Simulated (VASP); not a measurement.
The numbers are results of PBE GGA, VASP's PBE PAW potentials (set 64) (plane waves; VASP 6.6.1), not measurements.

Input for VASP

KPOINTS:
```
Automatic mesh
0
Gamma
7 7 7
0 0 0
```

INCAR:
```
SYSTEM = PbSe
PREC = Accurate; ENCUT = 530; LREAL = F
LASPH = T
EDIFF = 1E-7; NELM = 100; ALGO = Normal
LMAXMIX = 4
ISMEAR = 0; SIGMA = 0.05
GGA = PE
IBRION = 6; NSW = 1; ISIF = 3
POTIM = 0.015; NFREE = 2
LWAVE = F; LCHARG = F
```

POSCAR:
```
PbSe
1
    0.0000000000     3.1063353715     3.1063353715
    3.1063353715     0.0000000000     3.1063353715
    3.1063353715     3.1063353715     0.0000000000
Pb Se
1 1
Direct
  0.0000000000   0.0000000000   0.0000000000
  0.5000000000   0.5000000000   0.5000000000
```

POTCAR, in this order: Pb_d Se (PBE.64 set). Program: vasp_std.

Output

### OUTCAR
```
 ion  position               nearest neighbor table
   1  0.000  0.000  0.000-   2 3.11   2 3.11   2 3.11   2 3.11   2 3.11   2 3.11
   2  0.500  0.500  0.500-   1 3.11   1 3.11   1 3.11   1 3.11   1 3.11   1 3.11
  LATTYP: Found a face centered cubic cell.
 ALAT       =     6.2126707430
 Subroutine PRICEL returns:
 Original cell was already a primitive cell.
 Subroutine GETGRP returns: Found 48 space group operations
The static configuration has the point symmetry O_h .
The dynamic configuration has the point symmetry O_h .
 Subroutine INISYM returns: Found 48 space group operations
 Subroutine IBZKPT returns following result:
 Found     20 irreducible k-points:

 Following reciprocal coordinates:
            Coordinates               Weight
  0.000000  0.000000  0.000000      1.000000
  0.142857  0.000000  0.000000      8.000000
  0.285714  0.000000  0.000000      8.000000
  0.428571  0.000000  0.000000      8.000000
  0.142857  0.142857  0.000000      6.000000
  0.285714  0.142857  0.000000     24.000000
  0.428571  0.142857  0.000000     24.000000
 -0.428571  0.142857  0.000000     24.000000
 -0.285714  0.142857  0.000000     24.000000
 -0.142857  0.142857  0.000000     12.000000
  0.285714  0.285714  0.000000      6.000000
  0.428571  0.285714  0.000000     24.000000
 -0.428571  0.285714  0.000000     24.000000
 -0.285714  0.285714  0.000000     12.000000
  0.428571  0.428571  0.000000      6.000000
 -0.428571  0.428571  0.000000     12.000000
  0.428571  0.285714  0.142857     24.000000
 -0.428571  0.285714  0.142857     48.000000
 -0.428571  0.428571  0.142857     24.000000
 -0.285714  0.428571  0.142857     24.000000
 Subroutine IBZKPT_HF returns following result:
   k-points           NKPTS =     20   k-points in BZ     NKDIM =     20   number of bands    NBANDS=     14
   number of dos      NEDOS =    301   number of ions     NIONS =      2
   total plane-waves  NPLWV =  46656
   dimension x,y,z NGX =    36 NGY =   36 NGZ =   36
   dimension x,y,z NGXF=    72 NGYF=   72 NGZF=   72
   ions per type =               1   1
   PREC   = accura    normal or accurate (medium, high low for compatibility)
   ISTART =      0    job   : 0-new  1-cont  2-samecut
   ICHARG =      2    charge: 1-file 2-atom 10-const
   ISPIN  =      1    spin polarized calculation?
   LNONCOLLINEAR =      F non collinear calculations
   LSORBIT =      F    spin-orbit coupling
   INIWAV =      1    electr: 0-lowe 1-rand  2-diag
   ENCUT  =  530.0 eV  38.95 Ry    6.24 a.u.   8.25  8.25  8.25*2*pi/ulx,y,z
   NELM   =    100;   NELMIN=  2; NELMDL= -5     # of ELM steps
   EDIFF  = 0.1E-06   stopping-criterion for ELM
   LREAL  =      F    real-space projection
   NLSPLINE    = F    spline interpolate recip. space projectors
   LMAXMIX     =    4 max onsite mixed and CHGCAR
   VOSKOWN=      0    Vosko Wilk Nusair interpolation
   EDIFFG = 0.1E-05   stopping-criterion for IOM
   NSW    =     61    number of steps for IOM
   NBLOCK =      1;   KBLOCK =     61    inner block; outer block
   IBRION =      6    ionic relax: 0-MD 1-quasi-New 2-CG
   NFREE  =      2    steps in history (QN), initial steepest desc. (CG)
   ISIF   =      3    stress and relaxation
   ISYM   =      2    0-nonsym 1-usesym 2-fastsym
   TEIN   =    0.0    initial temperature
   TEBEG  =    0.0;   TEEND  =   0.0 temperature during run
   SMASS  =  -3.00    Nose mass-parameter (am)
   PSTRESS=    0.0 pullay stress
   NELECT =      20.0000    total number of electrons
   EFERMI =   0.00;   METHOD = LEGACY
   ISMEAR =     0;   SIGMA  =   0.05  broadening in eV -4-tet -1-fermi 0-gaus
   IALGO  =     38    algorithm
   LDIAG  =      T    sub-space diagonalisation (order eigenvalues)
   IMIX   =      4    mixing-type and parameters
     AMIX     =   0.40;   BMIX     =  1.00
...
```

OUTCAR:
```


   1 f  =    0.901128 THz     5.661957 2PiTHz   30.058410 cm-1     3.726766 meV

   2 f  =    0.901128 THz     5.661957 2PiTHz   30.058410 cm-1     3.726766 meV

   3 f  =    0.901128 THz     5.661957 2PiTHz   30.058410 cm-1     3.726766 meV

   4 f/i=    0.014369 THz     0.090281 2PiTHz    0.479286 cm-1     0.059424 meV

   5 f/i=    0.014369 THz     0.090281 2PiTHz    0.479286 cm-1     0.059424 meV

   6 f/i=    0.014369 THz     0.090281 2PiTHz    0.479286 cm-1     0.059424 meV

 ELASTIC MODULI CONTR FROM IONIC RELAXATION (kBar)
 Direction    XX          YY          ZZ          XY          YZ          ZX
 --------------------------------------------------------------------------------
 XX           0.0000      0.0000      0.0000      0.0000      0.0000      0.0000
 YY           0.0000      0.0000      0.0000      0.0000      0.0000      0.0000
 ZZ           0.0000      0.0000      0.0000      0.0000      0.0000      0.0000
 XY           0.0000      0.0000      0.0000      0.0000      0.0000      0.0000
 YZ           0.0000      0.0000      0.0000      0.0000      0.0000      0.0000
 ZX           0.0000      0.0000      0.0000      0.0000      0.0000      0.0000
 --------------------------------------------------------------------------------

 TOTAL ELASTIC MODULI (kBar)
 Direction    XX          YY          ZZ          XY          YZ          ZX
 --------------------------------------------------------------------------------
 XX        1172.0552    125.0563    125.0563      0.0000      0.0000      0.0000
 YY         125.0563   1172.0552    125.0563      0.0000      0.0000     -0.0000
 ZZ         125.0563    125.0563   1172.0552     -0.0000      0.0000      0.0000
 XY           0.0000      0.0000     -0.0000    173.2931     -0.0000      0.0000
 YZ           0.0000      0.0000      0.0000     -0.0000    173.2931      0.0000
 ZX           0.0000     -0.0000      0.0000      0.0000      0.0000    173.2931
 --------------------------------------------------------------------------------
```
(Selected blocks of OUTCAR.)

The compound is PbSe in the rock salt structure. It was relaxed first.
